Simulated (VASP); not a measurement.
Computed with PBE GGA, VASP's PBE PAW potentials (set 64) (plane waves; VASP).

Input for VASP

### KPOINTS
```
Automatic mesh
0
Gamma
1 1 1
0 0 0
```

INCAR:
```
ALGO  =  Fast
EDIFF  =  1E-5
EDIFFG  =  -0.03
ENCUT  =  400
GGA  =  PE
IBRION  =  2
ISIF  =  2
ISMEAR  =  0
ISPIN  =  2
ISYM  =  0
LASPH  =  T
LCHARG  =  F
LMAXMIX  =  4
LORBIT  =  10
LREAL  =  Auto
LWAVE  =  F
MAGMOM  =  64*0.0156
NELECT  =  575.0
NELM  =  100
NELMIN  =  4
NSW  =  120
NUPDOWN  =  1
PREC  =  Normal
SIGMA  =  0.05
SYSTEM  =  Cd31ZnTe32
```

File POSCAR:
```
Cd31ZnTe32
1
   13.2498873621     0.0000000000     0.0000000000
    0.0000000000    13.2498873621    -0.0000000000
   -0.0000000000    -0.0000000000    13.2498873621
Cd Te Zn
31 32 1
Direct
  0.5000272542   0.0001393118   0.0000602097
  0.7499446458   0.2499312384   0.0000603815
  0.7499068713   0.9998785858   0.2501423509
  0.9999916007   0.9999996439   0.0000341317
  0.2502347090   0.2501222153   0.0003283057
  0.4999027485   0.4999212910   0.0001363089
  0.7499247220   0.7499802587   0.0001625050
  0.2501475186   0.0003344822   0.2502082718
  0.5011238708   0.2520909349   0.2522038918
  0.7483854162   0.4995426993   0.2518616083
  0.4999319864   0.0000221392   0.4999689622
  0.7482288762   0.2518447598   0.4993380535
  0.7499348895   0.0001862627   0.7499223747
  0.9999640475   0.5000506770   0.0001539001
  0.2499352668   0.7500466113   0.0000608945
  0.0002291263   0.2501597666   0.2502034845
  0.2518075003   0.5010225905   0.2518158191
  0.4993530918   0.7484832578   0.2517117419
  0.9999172908   0.0000790164   0.5001095685
  0.2517576952   0.2517616533   0.5008671933
  0.7480127807   0.7480621012   0.5011451528
  0.2500668389   0.9999019068   0.7499613695
  0.4993650792   0.2517062013   0.7484144792
  0.7485533803   0.5004586062   0.7486742312
  0.9998714236   0.7499848442   0.2501276913
  0.0000452605   0.4999476026   0.4999207328
  0.2517478589   0.7484069251   0.4991758235
  0.9999383261   0.2499748478   0.7499562688
  0.2512282206   0.4997305830   0.7488592308
  0.5006211579   0.7483738494   0.7484831086
  0.0000709122   0.7500721392   0.7499390070
  0.6247476378   0.1257365272   0.1258262711
  0.8743885543   0.3752010541   0.1256659094
  0.8743859542   0.1256447743   0.3751976426
  0.1250125415   0.1250131089   0.1250334457
  0.3751034171   0.3750553062   0.1252979206
  0.6249208255   0.6249861968   0.1250323505
  0.8749836540   0.8749822490   0.1250298734
  0.3751080787   0.1252350729   0.3750548751
  0.6187185671   0.3818758723   0.3818428333
  0.8749171395   0.6251182895   0.3752362694
  0.6249832135   0.1250846941   0.6249908899
  0.8750219787   0.3750330206   0.6249765099
  0.8749903077   0.1250082650   0.8750047030
  0.1256800231   0.6248997770   0.1257465232
  0.3750797544   0.8744428103   0.1256278782
  0.1252004918   0.3750885675   0.3750568939
  0.3817576065   0.6185094473   0.3818173936
  0.6250771744   0.8748828293   0.3751977879
  0.1255982447   0.1256008474   0.6248457163
  0.3810201693   0.3814437886   0.6193526750
  0.6186053203   0.6184027207   0.6192669698
  0.8742425319   0.8742812372   0.6248188559
  0.3751455588   0.1256004292   0.8744704882
  0.6249166290   0.3750082986   0.8750814538
  0.8744770192   0.6249190987   0.8745087640
  0.1256009547   0.8744516137   0.3751457741
  0.1249513011   0.6251214666   0.6248837750
  0.3750350786   0.8749247909   0.6250136088
  0.1254481297   0.3750843585   0.8746226131
  0.3751015016   0.6250942880   0.8751298063
  0.6248488236   0.8744291823   0.8744775475
  0.1250081293   0.8749870505   0.8750036643
  0.4996203211   0.5000429644   0.5007072644
```

POTCAR, in this order: Cd Te Zn (PBE.64 set). Program: vasp_gam.

What VASP printed:

### OSZICAR
```
       N       E                     dE             d eps       ncg     rms          rms(c)
DAV:   1     0.480447386633E+04    0.48045E+04   -0.24175E+05  1400   0.127E+03
DAV:   2     0.273893414640E+03   -0.45306E+04   -0.43279E+04  1544   0.352E+02
DAV:   3    -0.148696166752E+03   -0.42259E+03   -0.41695E+03  1576   0.110E+02
DAV:   4    -0.161296697162E+03   -0.12601E+02   -0.12521E+02  1544   0.175E+01
DAV:   5    -0.161642017063E+03   -0.34532E+00   -0.34517E+00  1608   0.277E+00    0.277E+01
RMM:   6    -0.154384367697E+03    0.72576E+01   -0.17533E+01  1392   0.658E+00    0.225E+01
RMM:   7    -0.153923014691E+03    0.46135E+00   -0.79637E+00  1392   0.297E+00    0.703E+00
RMM:   8    -0.153925918269E+03   -0.29036E-02   -0.49077E-01  1392   0.127E+00    0.223E+00
RMM:   9    -0.153917915947E+03    0.80023E-02   -0.71602E-02  1394   0.437E-01    0.127E+00
RMM:  10    -0.153917467981E+03    0.44797E-03   -0.20636E-02  1404   0.205E-01    0.541E-01
RMM:  11    -0.153917948315E+03   -0.48033E-03   -0.46163E-03  1455   0.103E-01    0.187E-01
RMM:  12    -0.153918209226E+03   -0.26091E-03   -0.61172E-04  1410   0.408E-02    0.646E-02
RMM:  13    -0.153918301365E+03   -0.92139E-04   -0.17720E-04  1194   0.231E-02    0.414E-02
RMM:  14    -0.153918324300E+03   -0.22934E-04   -0.51053E-05  1015   0.109E-02    0.387E-02
RMM:  15    -0.153918330638E+03   -0.63381E-05   -0.10463E-05   839   0.524E-03
   1 F= -.15391833E+03 E0= -.15389905E+03  d E =-.153918E+03  mag=     1.0000
       N       E                     dE             d eps       ncg     rms          rms(c)
DAV:   1    -0.153918871971E+03   -0.54767E-03   -0.11240E-01  1480   0.537E-01    0.804E-02
RMM:   2    -0.153918979691E+03   -0.10772E-03   -0.12209E-03  1392   0.567E-02    0.211E-02
RMM:   3    -0.153918994094E+03   -0.14404E-04   -0.16090E-04  1377   0.219E-02    0.175E-02
RMM:   4    -0.153918995049E+03   -0.95421E-06   -0.25353E-05   896   0.860E-03
   2 F= -.15391900E+03 E0= -.15389971E+03  d E =-.664411E-03  mag=     1.0000
```

**OUTCAR**
```
------------------------ aborting loop because EDIFF is reached ----------------------------------------
  FORCE on cell =-STRESS in cart. coord.  units (eV):
  Direction    XX          YY          ZZ          XY          YZ          ZX
  --------------------------------------------------------------------------------------
  Total      -13.1999715    -13.1877577    -13.2241029      0.0488090     -0.0040197      0.0918427
  in kB       -9.0917402     -9.0833277     -9.1083612      0.0336181     -0.0027686      0.0632585
  external PRESSURE =      -9.0944764 kB  Pullay stress =       0.0000000 kB
  volume of cell :     2326.14
      direct lattice vectors                 reciprocal lattice vectors
    13.249887362  0.000000000  0.000000000     0.075472340  0.000000000  0.000000000
     0.000000000 13.249887362  0.000000000     0.000000000  0.075472340  0.000000000
     0.000000000  0.000000000 13.249887362     0.000000000  0.000000000  0.075472340
  FREE ENERGIE OF THE ION-ELECTRON SYSTEM (eV)
  ---------------------------------------------------
  free  energy   TOTEN  =      -153.9189950486 eV

  energy  without entropy=     -153.8804310676  energy(sigma->0) =     -153.89971306

 total charge

# of ion       s       p       d       tot
------------------------------------------
    1        0.450   0.278   9.531  10.259
    2        0.452   0.282   9.530  10.264
    3        0.452   0.282   9.530  10.264
    4        0.452   0.283   9.530  10.265
    5        0.452   0.282   9.530  10.264
    6        0.452   0.283   9.530  10.265
    7        0.452   0.282   9.530  10.264
    8        0.452   0.282   9.530  10.264
    9        0.451   0.278   9.530  10.259
   10        0.451   0.278   9.530  10.259
   11        0.452   0.283   9.530  10.265
   12        0.451   0.278   9.530  10.259
   13        0.452   0.282   9.530  10.264
   14        0.451   0.278   9.531  10.260
   15        0.452   0.283   9.530  10.265
   16        0.452   0.282   9.530  10.264
   17        0.451   0.278   9.530  10.259
   18        0.451   0.278   9.530  10.259
   19        0.450   0.278   9.531  10.259
   20        0.451   0.278   9.530  10.259
   21        0.451   0.278   9.530  10.259
   22        0.452   0.282   9.530  10.264
   23        0.451   0.278   9.530  10.259
   24        0.451   0.279   9.530  10.260
   25        0.452   0.282   9.530  10.264
   26        0.452   0.283   9.530  10.265
   27        0.451   0.278   9.530  10.259
   28        0.452   0.282   9.530  10.264
   29        0.451   0.278   9.530  10.259
   30        0.451   0.279   9.530  10.260
   31        0.452   0.283   9.530  10.264
   32        1.347   2.035   0.017   3.399
   33        1.347   2.035   0.016   3.398
   34        1.347   2.035   0.016   3.399
   35        1.347   2.037   0.017   3.401
   36        1.348   2.036   0.017   3.401
   37        1.348   2.036   0.017   3.401
   38        1.347   2.037   0.017   3.401
   39        1.348   2.036   0.017   3.401
   40        1.347   2.031   0.017   3.395
   41        1.348   2.036   0.017   3.401
   42        1.348   2.036   0.017   3.401
   43        1.348   2.036   0.017   3.401
   44        1.347   2.037   0.017   3.401
   45        1.347   2.035   0.017   3.399
   46        1.347   2.035   0.017   3.399
   47        1.348   2.036   0.017   3.401
   48        1.347   2.031   0.017   3.395
   49        1.348   2.036   0.017   3.401
   50        1.347   2.035   0.017   3.399
   51        1.347   2.030   0.017   3.395
   52        1.347   2.031   0.017   3.395
   53        1.347   2.035   0.017   3.399
   54        1.347   2.035   0.017   3.399
   55        1.348   2.036   0.017   3.401
   56        1.347   2.035   0.017   3.399
   57        1.347   2.035   0.016   3.399
   58        1.348   2.036   0.017   3.400
   59        1.348   2.036   0.017   3.401
   60        1.347   2.035   0.017   3.399
   61        1.348   2.036   0.017   3.401
   62        1.347   2.035   0.017   3.399
   63        1.347   2.037   0.017   3.401
   64        0.528   0.363   9.759  10.650
--------------------------------------------------
tot         57.636  74.180 305.730 437.546

 magnetization (x)

# of ion       s       p       d       tot
------------------------------------------
    1       -0.001   0.000   0.002   0.001
    2       -0.001   0.000   0.002   0.002
    3       -0.001   0.000   0.002   0.002
    4       -0.001   0.000   0.002   0.002
    5       -0.001   0.000   0.002   0.002
    6       -0.001   0.000   0.002   0.002
    7       -0.001   0.000   0.002   0.002
    8       -0.001   0.000   0.002   0.002
    9       -0.001   0.000   0.002   0.002
   10       -0.001   0.000   0.002   0.002
   11       -0.001   0.000   0.002   0.002
   12       -0.001   0.000   0.002   0.002
   13       -0.001   0.000   0.002   0.002
   14       -0.001   0.000   0.002   0.001
   15       -0.001   0.000   0.002   0.002
   16       -0.001   0.000   0.002   0.002
   17       -0.001   0.000   0.002   0.002
...
```
(Selected blocks of OUTCAR.)

CONTCAR:
```
Cd31ZnTe32
   1.00000000000000
    13.2498873621000008    0.0000000000000000    0.0000000000000000
     0.0000000000000000   13.2498873621000008    0.0000000000000000
     0.0000000000000000    0.0000000000000000   13.2498873621000008
  Cd              Te              Zn
    31    32     1
Direct
     0.5000298984656720    0.0001389177559319    0.0000698183819060
     0.7499307518011461    0.2499448714832366    0.0000775984665831
     0.7498978683705174    0.9998911014416826    0.2501565506479758
     0.9999910623752543    0.9999982781337255    0.0000361634406967
     0.2502452755585367    0.2501344531056749    0.0003271758217087
     0.4999038755859215    0.4999237918569703    0.0001291352476642
     0.7499081704969744    0.7499667344522909    0.0001529209715224
     0.2501488818009205    0.0003195803710531    0.2502105081439474
     0.5010870330549544    0.2521343729036806    0.2522382472320313
     0.7483341332817406    0.4995693150418150    0.2518854280777771
     0.4999288345352306    0.0000232113857380    0.4999710888682112
     0.7481996945219167    0.2518691666335457    0.4993666196124667
     0.7499216644490753    0.0001653757698302    0.7499143351487407
     0.9999653359706557    0.5000534571180362    0.0001643380540783
     0.2499493507391160    0.7500371616692807    0.0000691632651822
     0.0002178626929728    0.2501740076674315    0.2502135256052840
     0.2518686272702050    0.5009962413071299    0.2518747588080563
     0.4993647475385626    0.7484225745847883    0.2517523381522066
     0.9999054616070182    0.0000642286133651    0.5000999837081394
     0.2518045723408107    0.2518110211399640    0.5008464594479138
     0.7479806028147585    0.7480307238839192    0.5011187988174294
     0.2500798051082195    0.9999131478812064    0.7499526657384270
     0.4993816917897578    0.2517293699509448    0.7483756424134413
     0.7485238993393395    0.5004446497144938    0.7486274565861570
     0.9998769359179492    0.7499775972811733    0.2501473680558559
     0.0000498317596265    0.4999450692930500    0.4999158926445346
     0.2517949208958780    0.7483628822954471    0.4991974303813925
     0.9999464525795457    0.2499893145780218    0.7499448941165037
     0.2512575400077948    0.4997138534190623    0.7488165155913318
     0.5006155322288178    0.7483344000005487    0.7484331168063360
     0.0000535112488795    0.7500625530711234    0.7499234878796829
     0.6247236192255124    0.1257773523856114    0.1258776479632285
     0.8743196888849789    0.3752299131814631    0.1257448066455887
     0.8743234632368264    0.1257097818446331    0.3752317482554208
     0.1250108179372210    0.1250205148985035    0.1250375175036160
     0.3751152420988021    0.3750701042924011    0.1253442094625180
     0.6249213846045668    0.6249762584031575    0.1250983122521985
     0.8749814690754834    0.8749905602514831    0.1250356661278468
     0.3751250922884252    0.1252811895581960    0.3750872478799451
     0.6187413884407414    0.3818266131180852    0.3817968201441249
     0.8748745409463725    0.6250955558262649    0.3752285914276591
     0.6249574179324240    0.1251319268268977    0.6249697370536259
     0.8749743403397694    0.3750335645079201    0.6249783959211683
     0.8749876443685999    0.1250060520785537    0.8750097615142585
     0.1257124199332155    0.6248631314382463    0.1257979054366068
     0.3751411860474793    0.8743961838172352    0.1257049501926797
     0.1252506759231485    0.3751036718351832    0.3750722863938858
     0.3816848696967907    0.6185878157323300    0.3817260234438333
     0.6250448230733467    0.8748421624158780    0.3751993613597575
     0.1256634873636799    0.1256503276145555    0.6248145298366862
     0.3810088296094259    0.3814185847417916    0.6193107731978910
     0.6186310044045830    0.6184499654883716    0.6192677732973487
     0.8742086277655604    0.8742618009378582    0.6248015436831813
     0.3751906704560814    0.1256548623494542    0.8744091641064505
     0.6249341578697432    0.3749995329225900    0.8750404591491268
     0.8744229467458752    0.6248649814753895    0.8744558557324384
     0.1256523610006121    0.8744141217106366    0.3752007018384012
     0.1250113218990310    0.6251015484647312    0.6248840949968675
     0.3750444910140689    0.8748898198355380    0.6249965572950750
     0.1254974843791121    0.3751276332180630    0.8745855402216400
     0.3750812120781538    0.6250836705794099    0.8750959733319223
     0.6248041748920318    0.8743972554648475    0.8744190765583123
     0.1250054492744907    0.8749961773543983    0.8750033887400360
     0.4996568705460642    0.5000129419261536    0.5007361532034891
```

The cell is charged, with a uniform compensating background. The supercell is sampled at Γ alone, which is coarse: total energies, pressure and levels can be off, energies of defects by several tenths of an eV.

The cell is a supercell with a defect, built from CdTe (zinc blende): Zn_Cd, charge +1. Zn has the same valence as Cd, and the missing electron leaves a hole spread evenly over all the Te atoms (moments of about 0.02 μB each), in the host's valence band. So this run doesn't show a +1 state localised at the Zn atom.
